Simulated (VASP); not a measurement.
# HoSe (Fm-3m) in VASP: further runs

The runs below take HoSe through single point, with PBE+U.

All numbers are computed with VASP 6.6.1; they aren't measurements. Logs are shortened: lines on timing, memory, paths and dates and some standing lists are left out, and cuts for length are marked.

## Step 1: The crystal as given

It takes space group Fm-3m (No. 225, cubic). The conventional cell has a = 5.680 Å, b = 5.680 Å, c = 5.680 Å, α = 90.00°, β = 90.00°, γ = 90.00°. Around Ho (site symmetry m-3m) lie 6 Se at 2.84 Å. Se (site symmetry m-3m) is surrounded by 6 Ho at 2.84 Å.

The cell comes from a database or a generator and needn't be the stable form of this composition.

## Step 2: Single point, PBE+U, collinear spin, typed start

File INCAR:

```
PREC = Accurate
ENCUT = 520
EDIFF = 1E-6
ISMEAR = 0
SIGMA = 0.05
LREAL = False
LASPH = True
NELM = 150
ALGO = Normal
ISIF = 2
LWAVE = False
LCHARG = False
ISPIN = 2
MAGMOM = 4 0
LORBIT = 11
LMAXMIX = 6
LDAU = True
LDAUTYPE = 1
LDAUL = 3 -1
LDAUU = 3 0
LDAUJ = 0.9 0
LDAUPRINT = 1
GGA = PE
NBANDS = 24
```

File KPOINTS:

```
regular mesh
0
Gamma
  6 6 6
```

File POSCAR:

```
HoSe
1.0
    0.0000000000      2.8399998300      2.8399998300
    2.8399998300      0.0000000000      2.8399998300
    2.8399998300      2.8399998300      0.0000000000
Ho Se
1 1
Direct
    0.5000000000      0.5000000000      0.5000000000
    0.0000000000      0.0000000000      0.0000000000
```

Potentials or basis: VASP PAW PBE potentials, release 64 (Ho, Se).

Command:

```bash
$ cat potpaw_PBE.64/Ho/POTCAR potpaw_PBE.64/Se/POTCAR > POTCAR
$ mpirun -np 1 vasp_std > vasp.out
```

OUTCAR:

```text
PREC = Accurate
   ENCUT = 520
   EDIFF = 1E-6
   ISMEAR = 0
   LREAL = False
   LASPH = True
   NELM = 150
   ISIF = 2
   ISPIN = 2
   LORBIT = 11
   GGA = PE

 ion  position               nearest neighbor table
   1  0.500  0.500  0.500-   2 2.84   2 2.84   2 2.84   2 2.84   2 2.84   2 2.84
   2  0.000  0.000  0.000-   1 2.84   1 2.84   1 2.84   1 2.84   1 2.84   1 2.84

  LATTYP: Found a face centered cubic cell.
 ALAT       =     5.6799996600

  Lattice vectors:

 A1 = (   0.0000000000,   2.8399998300,   2.8399998300)
 A2 = (   2.8399998300,   0.0000000000,   2.8399998300)
 A3 = (   2.8399998300,   2.8399998300,   0.0000000000)

Analysis of symmetry for initial positions (statically):
=====================================================================
 Subroutine PRICEL returns:
 Original cell was already a primitive cell.

 Routine SETGRP: Setting up the symmetry group for a
 face centered cubic supercell.

 Subroutine GETGRP returns: Found 48 space group operations
 (whereof 48 operations were pure point group operations)
 out of a pool of 48 trial point group operations.

The static configuration has the point symmetry O_h .

Analysis of symmetry for dynamics (positions and initial velocities):
=====================================================================
 Subroutine PRICEL returns:
 Original cell was already a primitive cell.

 Routine SETGRP: Setting up the symmetry group for a
 face centered cubic supercell.

 Subroutine GETGRP returns: Found 48 space group operations
 (whereof 48 operations were pure point group operations)
 out of a pool of 48 trial point group operations.

The dynamic configuration has the point symmetry O_h .

Analysis of structural, dynamic, and magnetic symmetry:
=====================================================================
 Subroutine PRICEL returns:
 Original cell was already a primitive cell.

 Routine SETGRP: Setting up the symmetry group for a
 face centered cubic supercell.

 Subroutine GETGRP returns: Found 48 space group operations
 (whereof 48 operations were pure point group operations)
 out of a pool of 48 trial point group operations.
[... 172 lines left out ...]
  o =  0.9924  v =  0.0000 -0.0000 -0.0000  0.9989  0.0286 -0.0000 -0.0369  0.0000  0.0000  0.0000  0.0000  0.0000  0.0000  0.0000      0.0000  0.0000  0.0000  0.0000  0.0000  0.0000  0.0000  0.0000  0.0000  0.0000  0.0000  0.0000  0.0000  0.0000
  o =  0.9924  v =  0.0000 -0.0000 -0.0000 -0.0467  0.6117  0.0000 -0.7897  0.0000  0.0000  0.0000  0.0000  0.0000  0.0000  0.0000      0.0000  0.0000  0.0000  0.0000  0.0000  0.0000  0.0000  0.0000  0.0000  0.0000  0.0000  0.0000  0.0000  0.0000
  o =  0.9924  v = -0.7906 -0.0000 -0.6124 -0.0000 -0.0000  0.0000  0.0000  0.0000  0.0000  0.0000  0.0000  0.0000  0.0000  0.0000      0.0000  0.0000  0.0000  0.0000  0.0000  0.0000  0.0000  0.0000  0.0000  0.0000  0.0000  0.0000  0.0000  0.0000

 number of electron      27.0000011 magnetization       3.6755264

 Free energy of the ion-electron system (eV)
  ---------------------------------------------------
  ext. energy  EPLUGINS =         0.00000000
  ---------------------------------------------------
  free energy    TOTEN  =       -14.19306844 eV

  energy without entropy =      -14.18711841  energy(sigma->0) =      -14.19009342

 E-fermi :   5.5153     XC(G=0): -10.7064

 val. band max:        5.5037785275   @ k =   0.5000   0.1667   0.0000
 cond. band min:       5.5207779631   @ k =   0.5000   0.0000   0.0000
 fundamental gap:      0.0169994356
 Fermi energy:         5.5153446816

 spin component 1

 k-point     1 :       0.0000    0.0000    0.0000
  band No.  band energies     occupation
      1     -43.9106      1.00000
      2     -18.7635      1.00000
      3     -18.7635      1.00000
      4     -18.7635      1.00000
      5      -9.6255      1.00000
      6      -0.5900      1.00000
[... 421 lines left out ...]
     23      15.1807      0.00000
     24      15.7262      0.00000
 Fermi energy:         5.5153446816

 spin component 2

 k-point     1 :       0.0000    0.0000    0.0000
  band No.  band energies     occupation
      1     -42.2588      1.00000
      2     -17.6011      1.00000
      3     -17.6010      1.00000
      4     -17.6010      1.00000
      5      -9.6152      1.00000
      6       1.8640      1.00000
[... 421 lines left out ...]
     23      15.5081      0.00000
     24      16.0070      0.00000

------------------------ aborting loop because EDIFF is reached ----------------------------------------

  FORCE on cell =-STRESS in cart. coord.  units (eV):
  Direction    XX          YY          ZZ          XY          YZ          ZX
  --------------------------------------------------------------------------------------
  -------------------------------------------------------------------------------------
  Total        1.4049527      1.4049527      1.4049527     -0.0000000     -0.0000000      0.0000000
  in kB       49.1345922     49.1345922     49.1345922     -0.0000000     -0.0000000      0.0000000
  external PRESSURE =      49.1345922 kB  Pullay stress =       0.0000000 kB

 VOLUME and BASIS-vectors are now :
 -----------------------------------------------------------------------------
  energy-cutoff  :      520.00
  volume of cell :       45.81
      direct lattice vectors                 reciprocal lattice vectors
     0.000000000  2.839999830  2.839999830    -0.176056349  0.176056349  0.176056349
     2.839999830  0.000000000  2.839999830     0.176056349 -0.176056349  0.176056349
     2.839999830  2.839999830  0.000000000     0.176056349  0.176056349 -0.176056349

 POSITION                                       TOTAL-FORCE (eV/Angst)
 -----------------------------------------------------------------------------------
      2.84000      2.84000      2.84000        -0.000000     -0.000000     -0.000000
      0.00000      0.00000      0.00000         0.000000      0.000000      0.000000
 -----------------------------------------------------------------------------------
    total drift:                                0.000000     -0.000000      0.000000

  FREE ENERGIE OF THE ION-ELECTRON SYSTEM (eV)
  ---------------------------------------------------
  free  energy   TOTEN  =       -14.1930684380 eV

  energy  without entropy=      -14.1871184105  energy(sigma->0) =      -14.19009342

 total charge

# of ion       s       p       d       f       tot
--------------------------------------------------
    1        2.050   5.745   0.529  10.207  18.530
    2        1.430   2.507   0.043   0.000   3.980
--------------------------------------------------
tot          3.479   8.252   0.572  10.207  22.510

 magnetization (x)

# of ion       s       p       d       f       tot
--------------------------------------------------
    1        0.001  -0.030   0.020   3.656   3.647
    2       -0.001  -0.010  -0.001   0.000  -0.013
--------------------------------------------------
tot          0.000  -0.040   0.018   3.656   3.634
```

Run time: 74 s. Hardware: 1 thread of Intel Xeon Platinum 8375C at 2.90GHz (Ice Lake), shared host; peak memory 0.21 GiB.

What came out:

* Free energy: -14.1931 eV
* Pressure: 4.9 GPa
* Band gap on the k mesh: none (metal or under the smearing width)
* Net moment: 3.68 μB per cell
* Site moments: Ho +3.65; Se -0.01 μB
* Valence electrons inside the program's atomic spheres: Ho 18.53; Se 3.98

Eigenvalues of the final occupation matrices:
```csv
site,spin,trace,eigenvalues
site 1 f,1,6.94,0.99 0.99 0.99 0.99 0.99 0.99 0.99
site 1 f,2,3.28,0.00 0.10 0.10 0.10 0.99 0.99 0.99
```

Caveat: the magnetic or orbital state may not be the lowest; spin-orbit coupling is left out, which moves the levels of the heavy elements. The state reached can hang on the start; a lower one may exist.

## Step 3: Single point, PBE+U, collinear spin, twin_end start

Edit INCAR of step 2 so:

```diff
@@ -2,3 +2,3 @@
 ENCUT = 520
-EDIFF = 1E-6
+EDIFF = 1E-7
 ISMEAR = 0
@@ -13,3 +13,3 @@
 ISPIN = 2
-MAGMOM = 4 0
+MAGMOM = 3.42 -0.02
 LORBIT = 11
```

File KPOINTS:

```
Automatic mesh
0
Gamma
  6 6 6
```

POSCAR is that of step 2.

Potentials or basis: VASP PAW PBE potentials, release 64 (Ho, Se).

Command:

```bash
$ cat potpaw_PBE.64/Ho/POTCAR potpaw_PBE.64/Se/POTCAR > POTCAR
$ mpirun -np 1 vasp_std > vasp.out
```

It took 68 s on 1 thread of Intel Xeon Platinum 8375C at 2.90GHz (Ice Lake), shared host; peak memory 0.21 GiB.

The run converged. Its results:

* Free energy: -14.1931 eV
* Pressure: 4.9 GPa
* Band gap on the k mesh: none (metal or under the smearing width)
* Net moment: 3.68 μB per cell
* Site moments: Ho +3.65; Se -0.01 μB
* Valence electrons inside the program's atomic spheres: Ho 18.53; Se 3.98

Levels at points of the mesh, in eV from the Fermi level:
Spin up:
| k point | band 12 | band 13 | band 14 | band 15 | band 16 | band 17 | band 18 | band 19 |
| --- | --- | --- | --- | --- | --- | --- | --- | --- |
| (0.00, 0.00, 0.00) | -4.38 | -2.55 | -2.55 | -2.55 | 0.25 | 0.25 | 0.25 | 0.90 |
| (0.50, 0.00, 0.00) | -4.72 | -4.43 | -4.43 | -4.37 | 2.20 | 3.09 | 3.15 | 3.15 |
| (0.50, 0.50, 0.00) | -4.57 | -4.43 | -3.35 | -3.35 | -1.87 | 2.38 | 2.40 | 4.24 |
Spin down:
```csv
k point,band 8,band 9,band 10,band 11,band 12,band 13,band 14,band 15,band 16,band 17
"(0.00, 0.00, 0.00)",-3.65,-2.99,-2.99,-2.99,0.46,0.46,0.46,0.57,0.57,0.57
"(0.50, 0.00, 0.00)",-4.66,-3.72,-3.72,-3.65,0.01,0.17,0.17,1.57,2.67,3.39
"(0.50, 0.50, 0.00)",-4.12,-3.72,-3.18,-3.18,-1.75,0.14,0.29,0.29,1.74,2.64
```

Eigenvalues of the final occupation matrices:
| site | spin | trace | eigenvalues |
| --- | --- | --- | --- |
| site 1 f | 1 | 6.94 | 0.99 0.99 0.99 0.99 0.99 0.99 0.99 |
| site 1 f | 2 | 3.28 | 0.00 0.10 0.10 0.10 0.99 0.99 0.99 |

Caveat: the magnetic or orbital state may not be the lowest; spin-orbit coupling is left out, which moves the levels of the heavy elements.
